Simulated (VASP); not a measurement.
# From one sheet to two: 1T-PtSe2 monolayer, part 2 of 2

Aim: relax 1T-PtSe2 monolayer, place its levels against the vacuum, then find how two sheets stack and bind.

VASP 6.6.1, plane waves and PAW; the level of theory is named at each step.

So far. Step 12 (A rigid stacking): Energy at zero smearing: -30.70899 eV. Step 13 (Relaxing the bilayer): The run ended after 18 ionic steps, 0.040 eV below its first step, once the forces on the free atoms met EDIFFG = -0.015.

### Step 14. Levels and bands of the bilayer

The same static run as for one sheet shows what the neighbour does to the levels.

Input file INCAR:

```
SYSTEM = PtSe2
PREC = Normal
ENCUT = 350
EDIFF = 1E-06
NELM = 120
ISMEAR = 0
SIGMA = 0.03
LREAL = .FALSE.
ALGO = Fast
GGA = PE
IVDW = 12
NBANDS = 28
LASPH = .TRUE.
LORBIT = 11
LWAVE = .FALSE.
LCHARG = .FALSE.
KPAR = 4
IDIPOL = 3
LDIPOL = .TRUE.
DIPOL = 0.5 0.5 0.5
LVHAR = .TRUE.
LVACPOTAV = .TRUE.
NEDOS = 1500
```

Input file POSCAR:

```
PtSe2
1.0
    3.7028369179      0.0000000000      0.0000000000
   -1.8514184590      3.2067508370      0.0000000000
    0.0000000000      0.0000000000     25.4065843600
Pt Se
2 4
Direct
    0.0000000000      0.0000000000      0.3949134038
    0.3333333300      0.6666666700      0.6049931791
    0.3333333300      0.6666666700      0.3425090385
    0.6666666700      0.3333333300      0.4469527607
    0.0000000000      0.0000000000      0.5532186628
    0.6666666700      0.3333333300      0.6574129551
```

Input file KPOINTS:

```
Automatic mesh
0
Gamma
9 9 1
0 0 0
```

Input file KPOINTS_OPT:

```
Line mode
14
Line-mode
Reciprocal
  0.00000000   0.00000000   0.00000000 GAMMA
  0.50000000   0.00000000   0.00000000 M

  0.50000000   0.00000000   0.00000000 M
  0.33333333   0.33333333   0.00000000 K

  0.33333333   0.33333333   0.00000000 K
  0.00000000   0.00000000   0.00000000 GAMMA
```

PAW data sets: Pt and Se (PBE family, release 64).

The run is started by

```bash
mpirun -np 4 vasp_std
```

It took 62 s on 4 MPI ranks of AMD EPYC 7R43, shared host; peak memory 0.91 GiB.

Numbers from this step:

```yaml
electronic_cycles: 22
fermi_energy: -0.3738 eV
least_gap_on_mesh_and_path: 0.5131 eV
least_direct_gap_on_mesh_and_path: 1.083 eV
dipole_moment: 0, 0, 0.006481 e·Å
vacuum_levels: 4.534, 4.435 eV
ionisation_potentials_of_the_upper_and_lower_face: 5.033, 4.934 eV
electron_affinities_of_the_upper_and_lower_face: 4.52, 4.421 eV
```

The electronic bands at the labelled points (eV, zero at the valence-band top; v1 is the highest filled band, c1 the lowest empty one):

```csv
point,v4,v3,v2,v1,c1,c2,c3,c4
Γ,-0.84,-0.63,-0.63,-0.35,2.10,2.10,2.37,2.37
0.46 of the way,-1.11,-0.99,-0.86,-0.60,0.51,1.31,1.64,2.03
M,-2.61,-2.38,-2.36,-1.97,1.58,1.71,1.81,2.23
0.46 of the way,-2.07,-1.97,-1.73,-1.59,1.05,1.24,1.61,1.83
K,-1.90,-1.71,-1.56,-1.53,0.70,0.99,1.10,1.59
0.46 of the way,-1.68,-1.40,-0.91,-0.68,0.77,0.94,1.27,1.80
Γ,-0.84,-0.63,-0.63,-0.35,2.10,2.10,2.37,2.37
```

Of the projections kept (Pt, Se), the largest for each band there; the rest of the weight can lie on other orbitals:

```csv
point,v4,v3,v2,v1,c1,c2,c3,c4
Γ,Se 0.90,Se 0.90,Se 0.90,Se 0.92,Se 0.60,Se 0.60,Se 0.61,Se 0.61
M,Pt 0.89,Se 0.79,Se 0.82,Se 0.83,Pt 0.53,Se 0.57,Se 0.51,Se 0.60
K,Pt 0.77,Pt 0.71,Pt 0.68,Pt 0.68,Pt 0.55,Pt 0.50,Pt 0.50,Se 0.56
Γ,Se 0.90,Se 0.90,Se 0.90,Se 0.92,Se 0.60,Se 0.60,Se 0.61,Se 0.61
```

Zero at the Fermi level. The planar average of the electrostatic potential by height:

```csv
height (Å),planar average of the electrostatic potential (eV)
0.0,4.86
0.5,4.81
1.0,4.81
1.5,4.81
2.0,4.81
2.5,4.81
3.0,4.81
3.5,4.81
4.0,4.81
4.5,4.81
5.0,4.81
5.5,4.80
6.0,4.79
6.5,4.73
7.0,4.50
7.5,3.52
8.0,-1.07
8.5,-7.36
9.0,-8.61
9.5,-9.35
10.0,-11.9
10.5,-9.79
11.0,-8.87
11.5,-7.69
12.0,-2.23
12.5,2.85
13.0,2.57
13.5,-3.68
14.0,-7.89
14.5,-9.05
15.0,-10.3
15.5,-11.6
16.0,-9.00
16.5,-8.33
17.0,-6.70
17.5,0.564
18.0,3.93
18.5,4.67
19.0,4.85
19.5,4.89
20.0,4.90
20.5,4.91
21.0,4.91
21.5,4.91
22.0,4.91
22.5,4.91
23.0,4.91
23.5,4.91
24.0,4.91
24.5,4.91
25.0,4.91
```

Density of states in the PAW spheres, an atom over height of the layer and energy from the Fermi level.

Ten even steps from '_' (0.00 states/eV) to '@' (4.21 states/eV), each cell a mean:
```
____________
____________
____________
______..__..
............
..::....::..
..::__..::..
..--..__::__
__::____--__
__@@____%%__
__..____..__
__==____==__
__==____++..
..==____--__
__::____::__
..++....++..
..**....++..
__::____..__
__..____..__
____________
____________
____________
```
Columns: height of the layer (Å) from 8.7 to 16.7 (not evenly spaced); rows upwards: energy from the Fermi level (eV) from -7.9 to 0.5.

The map of layer states is cut here 0.5 eV above the Fermi level, so it leaves out the states above that.

The vacuum level lies 5.03 eV above the highest filled level at the upper face; the two faces differ by 0.10 eV, the step that the slab's dipole of 0.006 e·Å makes.

The program found no field-free point at its default tolerance, but its printed level agrees with the flat part of the planar average.

### Step 15. Series over the interlayer distance, gap between the sheets 2.3

The two sheets are moved rigidly, to map the binding curve.

Changes to INCAR since step 14:

```diff
@@ -20,4 +20 @@
 DIPOL = 0.5 0.5 0.5
-LVHAR = .TRUE.
-LVACPOTAV = .TRUE.
-NEDOS = 1500
```

Input file POSCAR:

```
PtSe2
1.0
    3.7028369179      0.0000000000      0.0000000000
   -1.8514184590      3.2067508370      0.0000000000
    0.0000000000      0.0000000000     25.4065843600
Pt Se
2 4
Direct
    0.0000000000      0.0000000000      0.4027853789
    0.3333333300      0.6666666700      0.5971212040
    0.3333333300      0.6666666700      0.3503810136
    0.6666666700      0.3333333300      0.4548247358
    0.0000000000      0.0000000000      0.5453466877
    0.6666666700      0.3333333300      0.6495409800
```

KPOINTS is that of step 14.

The run is started by

```bash
mpirun -np 4 vasp_std
```

The job ended after 22 s (4 MPI ranks; peak memory 0.76 GiB; 82 s of CPU time).

This step gave:

- free energy (TOTEN): -30.68 eV
- Fermi energy: -0.1454 eV
- dipole moment: 0, 0, 0.009629 e·Å
- gap on the k-mesh: 0.3965 eV
- least direct gap on the k-mesh: 1.079 eV

Force by atom:

```csv
atom,x (eV/Å),y (eV/Å),z (eV/Å),size
Pt1,0.000,0.000,-0.150,0.150
Pt2,0.000,0.000,0.074,0.074
Se3,0.000,0.000,-0.014,0.014
Se4,0.000,0.000,-0.294,0.294
Se5,0.000,0.000,0.386,0.386
Se6,0.000,0.000,-0.002,0.002
```

Energy at zero smearing: -30.67799 eV.

### Step 16. Series over the interlayer distance, gap between the sheets 2.5

INCAR is that of step 15.

Input file POSCAR:

```
PtSe2
1.0
    3.7028369179      0.0000000000      0.0000000000
   -1.8514184590      3.2067508370      0.0000000000
    0.0000000000      0.0000000000     25.4065843600
Pt Se
2 4
Direct
    0.0000000000      0.0000000000      0.3988493914
    0.3333333300      0.6666666700      0.6010571915
    0.3333333300      0.6666666700      0.3464450261
    0.6666666700      0.3333333300      0.4508887483
    0.0000000000      0.0000000000      0.5492826752
    0.6666666700      0.3333333300      0.6534769675
```

KPOINTS is that of step 15.

The run is started by

```bash
mpirun -np 4 vasp_std
```

Wall time 27 s (4 MPI ranks); peak memory 0.79 GiB.

Energy at zero smearing: -30.73682 eV.

### Step 17. Series over the interlayer distance, gap between the sheets 2.7

INCAR is that of step 16.

Input file POSCAR:

```
PtSe2
1.0
    3.7028369179      0.0000000000      0.0000000000
   -1.8514184590      3.2067508370      0.0000000000
    0.0000000000      0.0000000000     25.4065843600
Pt Se
2 4
Direct
    0.0000000000      0.0000000000      0.3949134038
    0.3333333300      0.6666666700      0.6049931791
    0.3333333300      0.6666666700      0.3425090385
    0.6666666700      0.3333333300      0.4469527607
    0.0000000000      0.0000000000      0.5532186628
    0.6666666700      0.3333333300      0.6574129551
```

KPOINTS is that of step 16.

The run is started by

```bash
mpirun -np 4 vasp_std
```

Elapsed: 23 s, on 4 MPI ranks; peak memory 0.78 GiB; 89 s of CPU time.

Energy at zero smearing: -30.74936 eV.

### Step 18. Series over the interlayer distance, gap between the sheets 2.9

INCAR is that of step 17.

Input file POSCAR:

```
PtSe2
1.0
    3.7028369179      0.0000000000      0.0000000000
   -1.8514184590      3.2067508370      0.0000000000
    0.0000000000      0.0000000000     25.4065843600
Pt Se
2 4
Direct
    0.0000000000      0.0000000000      0.3909774162
    0.3333333300      0.6666666700      0.6089291667
    0.3333333300      0.6666666700      0.3385730509
    0.6666666700      0.3333333300      0.4430167731
    0.0000000000      0.0000000000      0.5571546504
    0.6666666700      0.3333333300      0.6613489427
```

KPOINTS is that of step 17.

The run is started by

```bash
mpirun -np 4 vasp_std
```

It took 36 s on 4 MPI ranks; peak memory 0.75 GiB; 2.3 min of CPU time.

Energy at zero smearing: -30.73620 eV.

### Step 19. Series over the interlayer distance, gap between the sheets 3.2

INCAR is that of step 18.

Input file POSCAR:

```
PtSe2
1.0
    3.7028369179      0.0000000000      0.0000000000
   -1.8514184590      3.2067508370      0.0000000000
    0.0000000000      0.0000000000     25.4065843600
Pt Se
2 4
Direct
    0.0000000000      0.0000000000      0.3850734349
    0.3333333300      0.6666666700      0.6148331480
    0.3333333300      0.6666666700      0.3326690696
    0.6666666700      0.3333333300      0.4371127918
    0.0000000000      0.0000000000      0.5630586317
    0.6666666700      0.3333333300      0.6672529240
```

KPOINTS is that of step 18.

The run is started by

```bash
mpirun -np 4 vasp_std
```

Run time: 38 s. Hardware: 4 MPI ranks; peak memory 0.75 GiB.

Energy at zero smearing: -30.69405 eV.

### Step 20. Series over the interlayer distance, gap between the sheets 3.7

INCAR is that of step 19.

Input file POSCAR:

```
PtSe2
1.0
    3.7028369179      0.0000000000      0.0000000000
   -1.8514184590      3.2067508370      0.0000000000
    0.0000000000      0.0000000000     25.4065843600
Pt Se
2 4
Direct
    0.0000000000      0.0000000000      0.3752334660
    0.3333333300      0.6666666700      0.6246731169
    0.3333333300      0.6666666700      0.3228291007
    0.6666666700      0.3333333300      0.4272728229
    0.0000000000      0.0000000000      0.5728986006
    0.6666666700      0.3333333300      0.6770928929
```

KPOINTS is that of step 19.

The run is started by

```bash
mpirun -np 4 vasp_std
```

Wall time 37 s (4 MPI ranks); peak memory 0.72 GiB.

Energy at zero smearing: -30.61116 eV.

### Step 21. Series over the interlayer distance, gap between the sheets 4.3

INCAR is that of step 20.

Input file POSCAR:

```
PtSe2
1.0
    3.7028369179      0.0000000000      0.0000000000
   -1.8514184590      3.2067508370      0.0000000000
    0.0000000000      0.0000000000     25.4065843600
Pt Se
2 4
Direct
    0.0000000000      0.0000000000      0.3634255033
    0.3333333300      0.6666666700      0.6364810796
    0.3333333300      0.6666666700      0.3110211380
    0.6666666700      0.3333333300      0.4154648602
    0.0000000000      0.0000000000      0.5847065633
    0.6666666700      0.3333333300      0.6889008556
```

KPOINTS is that of step 20.

The run is started by

```bash
mpirun -np 4 vasp_std
```

Elapsed: 36 s, on 4 MPI ranks; peak memory 0.8 GiB; 2.3 min of CPU time.

Energy at zero smearing: -30.52904 eV.

### Step 22. Series over the interlayer distance, gap between the sheets 5.2

INCAR is that of step 21.

Input file POSCAR:

```
PtSe2
1.0
    3.7028369179      0.0000000000      0.0000000000
   -1.8514184590      3.2067508370      0.0000000000
    0.0000000000      0.0000000000     25.4065843600
Pt Se
2 4
Direct
    0.0000000000      0.0000000000      0.3457135593
    0.3333333300      0.6666666700      0.6541930236
    0.3333333300      0.6666666700      0.2933091940
    0.6666666700      0.3333333300      0.3977529162
    0.0000000000      0.0000000000      0.6024185073
    0.6666666700      0.3333333300      0.7066127996
```

KPOINTS is that of step 21.

The run is started by

```bash
mpirun -np 4 vasp_std
```

Run time: 43 s. Hardware: 4 MPI ranks; peak memory 0.75 GiB; 2.8 min of CPU time.

Energy at zero smearing: -30.45361 eV.

### Step 23. Series over the interlayer distance, gap between the sheets 6.7

INCAR is that of step 22.

Input file POSCAR:

```
PtSe2
1.0
    3.7028369179      0.0000000000      0.0000000000
   -1.8514184590      3.2067508370      0.0000000000
    0.0000000000      0.0000000000     25.4065843600
Pt Se
2 4
Direct
    0.0000000000      0.0000000000      0.3161936526
    0.3333333300      0.6666666700      0.6837129303
    0.3333333300      0.6666666700      0.2637892873
    0.6666666700      0.3333333300      0.3682330095
    0.0000000000      0.0000000000      0.6319384140
    0.6666666700      0.3333333300      0.7361327063
```

KPOINTS is that of step 22.

The run is started by

```bash
mpirun -np 4 vasp_std
```

Run time: 26 s. Hardware: 4 MPI ranks; peak memory 0.74 GiB.

Energy at zero smearing: -30.40149 eV.

### Step 24. Bilayer in a field, field -0.3

A field across the bilayer shifts the levels of one sheet against the other.

Changes to INCAR since step 23:

```diff
@@ -20 +20,2 @@
 DIPOL = 0.5 0.5 0.5
+EFIELD = -0.3
```

Input file POSCAR:

```
PtSe2
1.0
    3.7028369179      0.0000000000      0.0000000000
   -1.8514184590      3.2067508370      0.0000000000
    0.0000000000      0.0000000000     25.4065843600
Pt Se
2 4
Direct
    0.0000000000      0.0000000000      0.3949134038
    0.3333333300      0.6666666700      0.6049931791
    0.3333333300      0.6666666700      0.3425090385
    0.6666666700      0.3333333300      0.4469527607
    0.0000000000      0.0000000000      0.5532186628
    0.6666666700      0.3333333300      0.6574129551
```

KPOINTS is that of step 23.

The run is started by

```bash
mpirun -np 4 vasp_std
```

Wall time 31 s (4 MPI ranks); peak memory 0.8 GiB; 2 min of CPU time.

This step gave:

```yaml
electronic_cycles: 28
free_energy_toten: -30.78 eV
fermi_energy: -0.3563 eV
dipole_moment: 0, 0, -0.1904 e·Å
gap_on_the_k_mesh: 0.5447 eV
least_direct_gap_on_the_k_mesh: 1.077 eV
```

Energy at zero smearing: -30.77693 eV.

### Step 25. Bilayer in a field, field -0.2

Changes to INCAR since step 24:

```diff
@@ -20,2 +20,2 @@
 DIPOL = 0.5 0.5 0.5
-EFIELD = -0.3
+EFIELD = -0.2
```

POSCAR is that of step 24.

KPOINTS is that of step 24.

The run is started by

```bash
mpirun -np 4 vasp_std
```

The job ended after 23 s (4 MPI ranks; peak memory 0.77 GiB).

Energy at zero smearing: -30.76118 eV.

### Step 26. Bilayer in a field, field -0.1

Changes to INCAR since step 25:

```diff
@@ -20,2 +20,2 @@
 DIPOL = 0.5 0.5 0.5
-EFIELD = -0.2
+EFIELD = -0.1
```

POSCAR is that of step 25.

KPOINTS is that of step 25.

The run is started by

```bash
mpirun -np 4 vasp_std
```

The job ended after 22 s (4 MPI ranks; peak memory 0.81 GiB).

Energy at zero smearing: -30.75199 eV.

### Step 27. Bilayer in a field, field -0.05

Changes to INCAR since step 26:

```diff
@@ -20,2 +20,2 @@
 DIPOL = 0.5 0.5 0.5
-EFIELD = -0.1
+EFIELD = -0.05
```

POSCAR is that of step 26.

KPOINTS is that of step 26.

The run is started by

```bash
mpirun -np 4 vasp_std
```

It took 24 s on 4 MPI ranks; peak memory 0.78 GiB; 92 s of CPU time.

Energy at zero smearing: -30.74986 eV.

### Step 28. Bilayer in a field, field 0

Changes to INCAR since step 27:

```diff
@@ -20,2 +20 @@
 DIPOL = 0.5 0.5 0.5
-EFIELD = -0.05
```

POSCAR is that of step 27.

KPOINTS is that of step 27.

The run is started by

```bash
mpirun -np 4 vasp_std
```

Wall time 25 s (4 MPI ranks); peak memory 0.76 GiB; 96 s of CPU time.

Energy at zero smearing: -30.74936 eV.

### Step 29. Bilayer in a field, field 0.05

Changes to INCAR since step 28:

```diff
@@ -20 +20,2 @@
 DIPOL = 0.5 0.5 0.5
+EFIELD = 0.05
```

POSCAR is that of step 28.

KPOINTS is that of step 28.

The run is started by

```bash
mpirun -np 4 vasp_std
```

Wall time 23 s (4 MPI ranks); peak memory 0.76 GiB.

Energy at zero smearing: -30.75050 eV.

### Step 30. Bilayer in a field, field 0.1

Changes to INCAR since step 29:

```diff
@@ -20,2 +20,2 @@
 DIPOL = 0.5 0.5 0.5
-EFIELD = 0.05
+EFIELD = 0.1
```

POSCAR is that of step 29.

KPOINTS is that of step 29.

The run is started by

```bash
mpirun -np 4 vasp_std
```

Wall time 28 s (4 MPI ranks); peak memory 0.77 GiB.

Energy at zero smearing: -30.75329 eV.

### Step 31. Bilayer in a field, field 0.2

Changes to INCAR since step 30:

```diff
@@ -20,2 +20,2 @@
 DIPOL = 0.5 0.5 0.5
-EFIELD = 0.1
+EFIELD = 0.2
```

POSCAR is that of step 30.

KPOINTS is that of step 30.

The run is started by

```bash
mpirun -np 4 vasp_std
```

Run time: 28 s. Hardware: 4 MPI ranks; peak memory 0.76 GiB; 1.8 min of CPU time.

Energy at zero smearing: -30.76377 eV.

### Step 32. Bilayer in a field, field 0.3

Changes to INCAR since step 31:

```diff
@@ -20,2 +20,2 @@
 DIPOL = 0.5 0.5 0.5
-EFIELD = 0.2
+EFIELD = 0.3
```

POSCAR is that of step 31.

KPOINTS is that of step 31.

The run is started by

```bash
mpirun -np 4 vasp_std
```

The job ended after 36 s (4 MPI ranks; peak memory 0.75 GiB).

The bilayer over the distance of its rigid sheets:

```csv
gap between the sheets (Å),binding energy (meV/Å²),band gap on the mesh (eV)
2.3,-26.32,0.3965
2.5,-31.27,0.4528
2.7,-32.33,0.555
2.9,-31.22,0.6772
3.2,-27.67,0.8605
3.7,-20.69,1.093
4.3,-13.77,1.267
5.2,-7.420,1.307
6.7,-3.030,1.338
```

The bilayer over the field:

```csv
applied field (V/Å),dipole along z (e Å),energy change (eV),band gap on the mesh (eV)
-0.3,-0.1904,-0.02757,0.5447
-0.2,-0.1247,-0.01182,0.5488
-0.1,-0.05904,-0.002630,0.5522
-0.05,-0.02628,-4.95e-4,0.5537
0,0.006481,0,0.555
0.05,0.03916,-0.001141,0.5562
0.1,0.07204,-0.003927,0.5571
0.2,0.1376,-0.01441,0.5585
0.3,0.2033,-0.03145,0.5592
```

Energy at zero smearing: -30.78081 eV.

### Step 33. Putting the energies together

This step: monolayer and bilayer, PBE + D3(BJ); plane waves and PAW (VASP 6.6.1).

This step runs nothing: it gathers the runs above.

This step gave:

```yaml
polarisability_per_area_of_the_slab_or_monolayer: 0.3923 Å
gap_with_spin_orbit: 1.155 eV
binding_energy: -32.33 meV/Å²
interlayer_gap: 2.700 Å
bilayer_gap: 0.5131 eV
bilayer_level_below_vacuum: 5.033 eV
lattice_a: 3.703 Å
lattice_b: 3.703 Å
thickness: 2.653 Å
monolayer_gap: 1.340 eV
ionisation_potential_at_the_upper_face: 5.640 eV
```

VASP counts both for electrons: a positive EFIELD is a field along -c, and a positive dipole, in electrons times A, points along -c. Field, by row:

```csv
EFIELD (eV/Å),dipole along z of the monolayer (e Å),energy change of the monolayer (eV)
-0.1,-0.03234,-0.001621
0,0,0
0.1,0.03235,-0.001621
```

Rigid sheets, 3.1 Å apart. Stackings, by row:

```csv
stacking,energy above the lowest (meV/Å²)
"turned by 180 degrees, shift 0.33 0.67",0
"same orientation, shift 0.00 0.00",0.4206
"same orientation, shift 0.67 0.33",1.767
"same orientation, shift 0.33 0.67",16.16
"turned by 180 degrees, shift 0.00 0.00",19.09
```

The polarisability is the slope of the dipole against the field, as a volume for each unit of area.

### Step 34. Results

| Item | Value |
| --- | --- |
| lattice a | 3.70 Å |
| monolayer gap | 1.34 eV |
| gap with spin orbit | 1.15 eV |
| binding energy | -32.3 meV/Å² |
| interlayer gap | 2.70 Å |
| bilayer gap | 0.513 eV |
| polarisability per area of the slab or monolayer | 0.392 Å |

What this shows: The monolayer relaxes to a = 3.703 Å and has a gap of 1.34 eV (1.15 eV with spin-orbit coupling). The ionisation potential is 5.64 eV at both faces. Of 5 rigid stackings the lowest has the upper sheet turned by 180 degrees and shifted by (0.33, 0.67) in cell vectors, and the highest lies 19.1 meV/Å² above it. Relaxed, the sheets lie 2.70 Å apart and bind by 32.3 meV/Å². The next stacking lies close, and only the lowest was relaxed, so the order could change. Moved rigidly, the sheets bind by 32.3 meV/Å² at best and by 3.0 at 6.7 Å, while the gap goes from 0.40 eV at the closest distance to 1.34 eV at the widest. In fields of -0.3 and 0.3 eV/Å the bilayer's gap on the mesh is 0.54 and 0.56 eV, against 0.56 eV without a field. The second sheet narrows the gap, to 0.51 eV. All runs are without spin polarisation. The bilayer keeps the monolayer's lattice, and only high-symmetry stackings were tried. Semilocal gaps are too small. Levels against the vacuum, binding and the bilayer's gap are without spin-orbit coupling.

[Lines on the potential files, build, host, timing and source positions are cut from VASP's logs without a mark.]

[Logs are printed without paths, hosts, clocks, repeated set-up lines and the standing remarks that a program may print on its own settings, such as how far it seeks lower states.]

[Hosts, paths, dates, database ids (printed as entryN), source tags and the programs' standing remarks are cut or masked in the printed files.]

[Runs that stopped without an error message from VASP are left out.]

[In band tables of VASP the shares of atoms and orbitals are scaled to a sum of 1 inside the atoms' spheres.]
